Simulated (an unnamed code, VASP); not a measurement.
# Hf9Mo4S8O18 (MoS2 on t-HfO2(111)) in two plane-wave programs

Aim: how closely do two programs agree when they are given the same cell, functional and k mesh? Of the first pair: The structure shown is the start of the unnamed-code relaxation below; VASP solves that cell, so the two are compared at the walk's first step.

Main program and level: unnamed code; plane waves, with VASP 6.6.1 beside it; PBE with D3(BJ).

### Step 1. The structure

The cell holds 78 atoms: 36 O, 18 Hf, 8 Mo and 16 S. Cell: a = 6.360 Å, b = 11.016 Å, c = 28.775 Å, α = 90.0°, β = 90.0°, γ = 90.0°. 1 layer(s) of MoS2 at its own lattice constant on a slab of t-HfO2(111) strained in the plane by up to 2.3 % to a common cell of 70 A^2; gaps of 2.95 A as starting values, lowest layers held; (so at first; earlier steps may have moved the atoms), displaced by a Gaussian of 0.01 A. Lattice constants are starting values near those of PBE. Vacuum lies along c.

### Step 2. The unnamed code: relaxation, PBE with D3(BJ)

The unnamed code runs on its default PAW (the set named soft_2) files.

The two programs are compared at the cell with which this relaxation starts, whose forces are those of its first step.

File input.yaml:

```yaml
crystal:
  lattice:
    - [6.36, 0.0, 0.0]
    - [0.0, 11.01584, 0.0]
    - [0.0, 0.0, 28.77547]
  atoms:
    - { symbol: O, position: [0.74795, 0.24944, 0.26046] }
    - { symbol: O, position: [0.31169, 0.08412, 0.27012] }
    - { symbol: Hf, position: [0.45206, 0.24931, 0.29161] }
    - { symbol: Hf, position: [0.94893, 0.08466, 0.29078] }
    - { symbol: O, position: [0.08476, 0.24965, 0.31246] }
    - { symbol: O, position: [0.65151, 0.08318, 0.32205] }
    - { symbol: O, position: [0.42519, 0.25053, 0.36311] }
    - { symbol: O, position: [0.9949, 0.08415, 0.37396] }
    - { symbol: Hf, position: [0.13046, 0.24938, 0.39431] }
    - { symbol: Hf, position: [0.62757, 0.08309, 0.39454] }
    - { symbol: O, position: [0.7639, 0.24964, 0.41469] }
    - { symbol: O, position: [0.33163, 0.08272, 0.42521] }
    - { symbol: O, position: [0.1031, 0.25021, 0.46693] }
    - { symbol: O, position: [0.67399, 0.08316, 0.47633] }
    - { symbol: Hf, position: [0.8076, 0.25154, 0.49723] }
    - { symbol: Hf, position: [0.30777, 0.08351, 0.49794] }
    - { symbol: O, position: [0.44491, 0.25056, 0.51789] }
    - { symbol: O, position: [0.01214, 0.0823, 0.52795] }
    - { symbol: O, position: [0.74507, 0.58387, 0.26093] }
    - { symbol: O, position: [0.31484, 0.41693, 0.27123] }
    - { symbol: Hf, position: [0.44813, 0.58447, 0.29167] }
    - { symbol: Hf, position: [0.94885, 0.41711, 0.29147] }
    - { symbol: O, position: [0.08704, 0.58471, 0.31283] }
    - { symbol: O, position: [0.65104, 0.41536, 0.32218] }
    - { symbol: O, position: [0.42538, 0.58413, 0.36361] }
    - { symbol: O, position: [0.98992, 0.41639, 0.37407] }
    - { symbol: Hf, position: [0.12941, 0.58403, 0.39428] }
    - { symbol: Hf, position: [0.62873, 0.41684, 0.3945] }
    - { symbol: O, position: [0.7653, 0.58344, 0.41469] }
    - { symbol: O, position: [0.33356, 0.41678, 0.4256] }
    - { symbol: O, position: [0.10674, 0.5835, 0.46622] }
    - { symbol: O, position: [0.67182, 0.41705, 0.47667] }
    - { symbol: Hf, position: [0.80823, 0.58337, 0.497] }
    - { symbol: Hf, position: [0.30987, 0.41626, 0.49764] }
    - { symbol: O, position: [0.44535, 0.58387, 0.5174] }
    - { symbol: O, position: [0.01296, 0.41734, 0.52774] }
    - { symbol: O, position: [0.74498, 0.9167, 0.26016] }
    - { symbol: O, position: [0.31387, 0.75077, 0.27063] }
    - { symbol: Hf, position: [0.44987, 0.91548, 0.29148] }
    - { symbol: Hf, position: [0.94678, 0.75102, 0.29164] }
    - { symbol: O, position: [0.08522, 0.91596, 0.31251] }
    - { symbol: O, position: [0.65633, 0.74831, 0.32278] }
    - { symbol: O, position: [0.42769, 0.91697, 0.36308] }
    - { symbol: O, position: [0.99446, 0.74984, 0.37357] }
    - { symbol: Hf, position: [0.12711, 0.91717, 0.39463] }
    - { symbol: Hf, position: [0.62806, 0.75047, 0.39396] }
    - { symbol: O, position: [0.76625, 0.91671, 0.41486] }
    - { symbol: O, position: [0.3328, 0.75079, 0.42547] }
    - { symbol: O, position: [0.10569, 0.91679, 0.46638] }
    - { symbol: O, position: [0.6738, 0.75021, 0.47688] }
    - { symbol: Hf, position: [0.80828, 0.91446, 0.49757] }
    - { symbol: Hf, position: [0.31221, 0.7504, 0.49718] }
    - { symbol: O, position: [0.4445, 0.91656, 0.51779] }
    - { symbol: O, position: [0.01093, 0.74953, 0.52772] }
    - { symbol: Mo, position: [0.00039, 0.99973, 0.68515] }
    - { symbol: S, position: [0.24973, 0.08423, 0.73944] }
    - { symbol: S, position: [0.25344, 0.08161, 0.63036] }
    - { symbol: Mo, position: [0.50142, 0.0023, 0.68489] }
    - { symbol: S, position: [0.75007, 0.08313, 0.73982] }
    - { symbol: S, position: [0.74955, 0.08395, 0.63048] }
    - { symbol: Mo, position: [0.248, 0.25028, 0.68515] }
    - { symbol: S, position: [0.50203, 0.33323, 0.73915] }
    - { symbol: S, position: [0.50088, 0.33355, 0.63069] }
    - { symbol: Mo, position: [0.99989, 0.50105, 0.6851] }
    - { symbol: S, position: [0.25299, 0.58434, 0.73959] }
    - { symbol: S, position: [0.24744, 0.58388, 0.63073] }
    - { symbol: Mo, position: [0.75128, 0.25095, 0.68484] }
    - { symbol: S, position: [0.0013, 0.33282, 0.74004] }
    - { symbol: S, position: [0.99791, 0.33174, 0.63001] }
    - { symbol: Mo, position: [0.4986, 0.49898, 0.68565] }
    - { symbol: S, position: [0.74949, 0.58211, 0.73975] }
    - { symbol: S, position: [0.74908, 0.58221, 0.63089] }
    - { symbol: Mo, position: [0.25098, 0.74961, 0.68546] }
    - { symbol: S, position: [0.5002, 0.8348, 0.73954] }
    - { symbol: S, position: [0.50245, 0.83343, 0.63016] }
    - { symbol: Mo, position: [0.75385, 0.7495, 0.68491] }
    - { symbol: S, position: [0.9989, 0.83315, 0.73945] }
    - { symbol: S, position: [0.00032, 0.83393, 0.63121] }
kpoints:
  mp_grid: { grid: [3, 2, 1] }
hamiltonian:
  xc: pbe
  dispersion: d3bj
scf:
  occupations: { method: fermi_dirac, width: 0.025 }
output:
  forces: true
relax:
  f_tol: 0.04
  max_steps: 150
  constraints:
    - { sites: [0, 1, 2, 3, 4, 5, 18, 19, 20, 21, 22, 23, 36, 37, 38, 39, 40], fix: xyz }
```

The run is started by

```sh
$ dft run input.yaml --threads 5 --pin off --max-ram 76800MiB --backend cuda --events-out ev --progress --plain --runs-dir out
```

Numbers of over 12 decimals in the logs are rounded to 6 here.

The log of the run:

```text
Engine: dft, x86_64-unknown-linux-gnu
Pseudopotentials: kind: paw
Pseudopotential: O, paw, valence charge 6, recommended cutoff 420 eV (normal), O.paw
Pseudopotential: Hf, paw, valence charge 26, recommended cutoff 420 eV (normal), Hf.paw
Pseudopotential: Mo, paw, valence charge 14, recommended cutoff 420 eV (normal), Mo.paw
Pseudopotential: S, paw, valence charge 6, recommended cutoff 420 eV (normal), S.paw
Functional definition: PBE
  parameter kappa = 0.804
  parameter beta = 0.066725
  exchange = pbe_x(kappa = kappa, mu = beta*pi^2/3)
  correlation = pbe_c(beta = beta)
device memory: the entry about to start is reckoned to put 27.6 GiB on a device that reports 28.4 GiB free
GPU FFT provider: cuFFT
GPU libraries: cuBLAS 13.8.2, cuFFT 12.4.0, cuSOLVER 12.3.4
Crystal: 78 atoms, lattice volume = 2016.031 Å³
Basis set: ecut = 420 eV, 39505 PW (Γ), exchange–correlation on 90×150×400 points (8 copies of the dense FFT grid, shifted against one another)
Bands: 536, of which v1, the nominal top of the filled ones, is band 446 counted from 1 (445 counted from 0)
Symmetry: 1 space group operations
Space group: P1 (ITA 1), of the structure as read, at distance tolerance 1.3e-4 Å
k-points: 4 of 6 (time reversal used)
Non-local potential: O, projectors of the file, l = 0: 2, l = 1: 2, l = 2: 1
Non-local potential: Hf, projectors of the file, l = 0: 3, l = 1: 2, l = 2: 2, l = 3: 3
Non-local potential: Mo, projectors of the file, l = 0: 3, l = 1: 2, l = 2: 2, l = 3: 1
Non-local potential: S, projectors of the file, l = 0: 2, l = 1: 2, l = 2: 2
PAW form: soft (Blöchl's): semilocal exchange-correlation on the pseudo side does not see the compensation charge
PAW one-centre angular grid: O, 110 points (default); XC on 64 Gauss nodes
PAW one-centre angular grid: Hf, 590 points (default); XC on 64 Gauss nodes
PAW one-centre angular grid: Mo, 590 points (default); XC on 64 Gauss nodes
PAW one-centre angular grid: S, 110 points (default); XC on 64 Gauss nodes
Initial density: superposition of atomic densities (neutral atoms: chi_scale 0, normalization atom), corrected by the library's trained network
Initial wavefunctions: pseudopotential atomic-orbital guess
GPU buffer pool allocated for 675000 grid points (all kernels)
GPU transforms: local potential and band sums: pruned to the plane-wave sphere, on 45×75×200
Functional: x = pbe(κ = 0.804, μ = 0.219515), c = pbe(β = 0.066725)
SCF iter   1: F=—  HF=-357616.565827 eV  |F-HF|=—  |Δ(HF+E_count)|=         —  Δρ=3.95e-3  dr2=5.14e-1  ethr=1.77e-3  ⟨swp⟩=7.2  Hψ=8697  notcnv=0  defer=89
preconditioner: auto → Resta (q_TF=auto, 2.382 Å⁻¹)  ε∞=3.3  [insulator: Δε(μ)=1.670 eV  Ē_g=15.279 eV  σ=0.025 eV  W_gap=1.00  n_scr=476 (ndim 8)  ℏωp=23.3 eV  f_vac=0.455  D(μ)=0.00/eV (n_scr^D=0)  ε∞_Penn≈3.3  vacuum switching on, ρ_ref=1.7e-2 e/Å³]
SCF iter   2: F=—  HF=-357616.553765 eV  |F-HF|=—  |Δ(HF+E_count)|=   1.21e-2  Δρ=2.26e-3  dr2=1.86e-1  ethr=5.76e-5  ⟨swp⟩=3.0  Hψ=3854  notcnv=0  defer=325
SCF iter   3: F=—  HF=-357616.551967 eV  |F-HF|=—  |Δ(HF+E_count)|=   1.80e-3  Δρ=1.27e-3  dr2=6.37e-2  ethr=2.09e-5  ⟨swp⟩=3.0  Hψ=3114  notcnv=0  defer=325
SCF iter   4: F=—  HF=-357616.556375 eV  |F-HF|=—  |Δ(HF+E_count)|=   4.41e-3  Δρ=7.79e-4  dr2=1.92e-2  ethr=7.14e-6  ⟨swp⟩=2.2  Hψ=2499  notcnv=0  defer=325
SCF iter   5: F=—  HF=-357616.552670 eV  |F-HF|=—  |Δ(HF+E_count)|=   3.70e-3  Δρ=3.07e-4  dr2=3.88e-3  ethr=2.15e-6  ⟨swp⟩=2.0  Hψ=3716  notcnv=0  defer=325
SCF iter   6: F=—  HF=-357616.552618 eV  |F-HF|=—  |Δ(HF+E_count)|=   5.26e-5  Δρ=1.39e-4  dr2=6.45e-4  ethr=4.35e-7  ⟨swp⟩=2.0  Hψ=2463  notcnv=0  defer=325
SCF iter   7: F=—  HF=-357616.552683 eV  |F-HF|=—  |Δ(HF+E_count)|=   6.47e-5  Δρ=6.44e-5  dr2=7.84e-5  ethr=7.23e-8  ⟨swp⟩=2.0  Hψ=3067  notcnv=0  defer=325
SCF iter   8: F=-357616.552720 eV  HF=-357616.552738 eV  |F-HF|=1.73e-5  |Δ(HF+E_count)|=   5.51e-5  Δρ=3.55e-5  dr2=3.74e-5  ethr=4.48e-9  ⟨swp⟩=4.0  Hψ=7026  notcnv=0
SCF 1 converged in 8 iterations: F = -357616.552720 eV  dr2 = 3.74e-5
  greatest PAW one-centre occupation: 0.999 electrons in one spin orbital (limit 2), on the Hf atom at site 44 (counted from 0), in its partial waves of l = 0
relax step   1: F+E_penalty+E_count = -357616.55272046 eV  Δ(F+E_penalty+E_count) = +0.000e0 eV  max|allowed force component| = 1.235e0 eV/Å  Δτ_max = 0.0000 Å  (8 SCF iters, dr2 threshold 4.00e-5 eV, accepted)
device memory: the entry about to start is reckoned to put 26.0 GiB (of the 27.2 GiB reckoned in all, the device holds 1.3 GiB already) on a device that reports 26.0 GiB free
GPU FFT provider: cuFFT
GPU libraries: cuBLAS 13.8.2, cuFFT 12.4.0, cuSOLVER 12.3.4
Initial density: handed on by an earlier stage of this run
Initial wavefunctions: those handed on with the density
GPU buffer pool allocated for 675000 grid points (all kernels)
[...]
atom  29  O     -0.00120587    -0.00015274     0.00582703
  atom  30  O      0.00111942    -0.00084799     0.00031338
  atom  31  O      0.00302102     0.00361950     0.00245849
  atom  32  O     -0.00062694     0.00540552     0.00397628
  atom  33  Hf     0.00052694     0.00101167    -0.00036208
  atom  34  Hf    -0.00079850    -0.00688682    -0.00632330
  atom  35  O      0.00012257     0.00239160    -0.00422547
  atom  36  O      0.00017987    -0.00093145    -0.00084938
  atom  37  O      0.40067165    -0.13075910     0.28353601
  atom  38  O     -0.49675497    -0.08763881    -0.22637066
  atom  39  Hf     0.95746239     0.27739658    -0.35053070
  atom  40  Hf    -0.82132176     0.05913083     0.88413362
  atom  41  O     -0.24196066     0.42506142    -0.55303372
  atom  42  O      0.00464592    -0.00005386    -0.00369746
  atom  43  O     -0.00141897     0.00095798    -0.00357738
  atom  44  O     -0.00143253    -0.00138513     0.00208901
  atom  45  Hf     0.00618821     0.00962076    -0.00163141
  atom  46  Hf     0.00101399     0.00738551    -0.00475857
  atom  47  O     -0.00160951    -0.00001858    -0.00104560
  atom  48  O     -0.00388838    -0.00518204     0.00169707
  atom  49  O      0.00116067    -0.00574230     0.00487841
  atom  50  O     -0.00083853    -0.01043253     0.00147112
  atom  51  Hf    -0.00662131     0.00679742    -0.00284501
  atom  52  Hf     0.00306546     0.00229764     0.00423432
[...]
atom  71  S      0.00067395     0.00032053     0.00164090
  atom  72  S     -0.00073535     0.00122160    -0.00040488
  atom  73  Mo     0.00068799     0.00060106     0.00095415
  atom  74  S      0.00043477     0.00106810     0.00092172
  atom  75  S      0.00193788     0.00068910     0.00287805
  atom  76  Mo     0.00021494     0.00064346    -0.00353878
  atom  77  S      0.00122030     0.00045483     0.00062069
  atom  78  S     -0.00024220     0.00074549    -0.00111820
  max |Σ_I F_I| component: 1.43e-4 eV/Å
--- Relaxed structure (16 steps of the walk, 15 accepted, 0 SCFs on fresh bases) ---
  F+E_penalty+E_count = -357617.73847736 eV   max|allowed force component| = 1.521e-2 eV/Å
  atoms:
    - { symbol: O, position: [0.74795, 0.24944, 0.26046] }
    - { symbol: O, position: [0.31169, 0.08412, 0.27012] }
    - { symbol: Hf, position: [0.45206, 0.24931, 0.29161] }
    - { symbol: Hf, position: [0.948930, 0.084660, 0.29078] }
    - { symbol: O, position: [0.08476, 0.24965, 0.31246] }
    - { symbol: O, position: [0.65151, 0.08318, 0.32205] }
    - { symbol: O, position: [0.421698, 0.239030, 0.362710] }
    - { symbol: O, position: [0.993601, 0.085868, 0.369624] }
    - { symbol: Hf, position: [0.122777, 0.255686, 0.389993] }
    - { symbol: Hf, position: [0.619658, 0.091923, 0.393019] }
    - { symbol: O, position: [0.763256, 0.259354, 0.411482] }
    - { symbol: O, position: [0.326215, 0.067021, 0.424356] }
    - { symbol: O, position: [0.095331, 0.232422, 0.461238] }
    - { symbol: O, position: [0.675869, 0.096016, 0.470546] }
    - { symbol: Hf, position: [0.801200, 0.269153, 0.487186] }
    - { symbol: Hf, position: [0.300827, 0.088193, 0.494933] }
    - { symbol: O, position: [0.445933, 0.255969, 0.512710] }
    - { symbol: O, position: [0.013764, 0.050882, 0.521808] }
    - { symbol: O, position: [0.74507, 0.58387, 0.26093] }
    - { symbol: O, position: [0.31484, 0.416930, 0.27123] }
    - { symbol: Hf, position: [0.44813, 0.584470, 0.29167] }
    - { symbol: Hf, position: [0.94885, 0.41711, 0.29147] }
    - { symbol: O, position: [0.08704, 0.58471, 0.31283] }
    - { symbol: O, position: [0.65104, 0.41536, 0.32218] }
    - { symbol: O, position: [0.427825, 0.575156, 0.362359] }
    - { symbol: O, position: [0.995059, 0.420238, 0.368608] }
    - { symbol: Hf, position: [0.127714, 0.590079, 0.389297] }
    - { symbol: Hf, position: [0.623459, 0.429270, 0.392998] }
    - { symbol: O, position: [0.771035, 0.590690, 0.411706] }
    - { symbol: O, position: [0.326377, 0.404047, 0.422032] }
    - { symbol: O, position: [0.107563, 0.572650, 0.459683] }
    - { symbol: O, position: [0.670033, 0.426908, 0.469134] }
    - { symbol: Hf, position: [0.820930, 0.594406, 0.492178] }
    - { symbol: Hf, position: [0.299943, 0.423402, 0.492760] }
    - { symbol: O, position: [0.451924, 0.583749, 0.513258] }
    - { symbol: O, position: [0.000550743, 0.406100, 0.519684] }
[...]
- { symbol: Hf, position: [0.44987, 0.91548, 0.29148] }
    - { symbol: Hf, position: [0.94678, 0.75102, 0.29164] }
[...]
- { symbol: O, position: [0.428757, 0.912805, 0.362452] }
    - { symbol: O, position: [0.997430, 0.754404, 0.369668] }
    - { symbol: Hf, position: [0.129717, 0.922306, 0.390669] }
    - { symbol: Hf, position: [0.633280, 0.758385, 0.394645] }
    - { symbol: O, position: [0.762034, 0.926118, 0.413248] }
    - { symbol: O, position: [0.340730, 0.737246, 0.422078] }
    - { symbol: O, position: [0.089798, 0.883574, 0.460254] }
    - { symbol: O, position: [0.688826, 0.755581, 0.472750] }
    - { symbol: Hf, position: [0.801595, 0.933481, 0.488660] }
    - { symbol: Hf, position: [0.299218, 0.748996, 0.493306] }
    - { symbol: O, position: [0.450632, 0.920564, 0.511105] }
    - { symbol: O, position: [0.025414, 0.710369, 0.527032] }
    - { symbol: Mo, position: [0.00594634, 0.997924, 0.670152] }
    - { symbol: S, position: [0.256693, 0.079878, 0.724465] }
    - { symbol: S, position: [0.257863, 0.081372, 0.616092] }
    - { symbol: Mo, position: [0.506045, -0.00324816, 0.670116] }
    - { symbol: S, position: [0.755388, 0.079699, 0.724562] }
    - { symbol: S, position: [0.754779, 0.081120, 0.616101] }
    - { symbol: Mo, position: [0.256637, 0.247220, 0.670755] }
    - { symbol: S, position: [0.505861, 0.331483, 0.724895] }
    - { symbol: S, position: [0.506288, 0.331425, 0.616704] }
    - { symbol: Mo, position: [1.005561, 0.496587, 0.670185] }
    - { symbol: S, position: [0.254687, 0.581168, 0.724283] }
    - { symbol: S, position: [0.254450, 0.579405, 0.616076] }
    - { symbol: Mo, position: [0.755463, 0.247065, 0.670880] }
    - { symbol: S, position: [0.00600363, 0.330563, 0.724904] }
    - { symbol: S, position: [1.005855, 0.328568, 0.616997] }
    - { symbol: Mo, position: [0.505477, 0.497767, 0.670356] }
    - { symbol: S, position: [0.756266, 0.581268, 0.724112] }
    - { symbol: S, position: [0.756177, 0.579602, 0.615516] }
    - { symbol: Mo, position: [0.254577, 0.747093, 0.669727] }
    - { symbol: S, position: [0.505643, 0.829480, 0.723913] }
    - { symbol: S, position: [0.505806, 0.829780, 0.615717] }
    - { symbol: Mo, position: [0.756469, 0.747201, 0.669655] }
    - { symbol: S, position: [1.005554, 0.830668, 0.724039] }
    - { symbol: S, position: [0.00522998, 0.832938, 0.615940] }
```

Elapsed: 59 s, on 1 × NVIDIA H100 80GB HBM3 with 5 threads of AMD EPYC 7R13 (Zen 3), shared host; peak memory 1.7 GiB.

(Continued in part 2 of 2.)

[Lines on the potential files, build, host, timing and source positions are cut from VASP's logs without a mark.]

[Logs are printed without paths, hosts, clocks, repeated set-up lines and the standing remarks that a program may print on its own settings, such as how far it seeks lower states.]

[Hosts, paths, dates, database ids (printed as entryN), source tags and the programs' standing remarks are cut or masked in the printed files.]

[VASP runs that did not converge can be left out without a line of their own.]
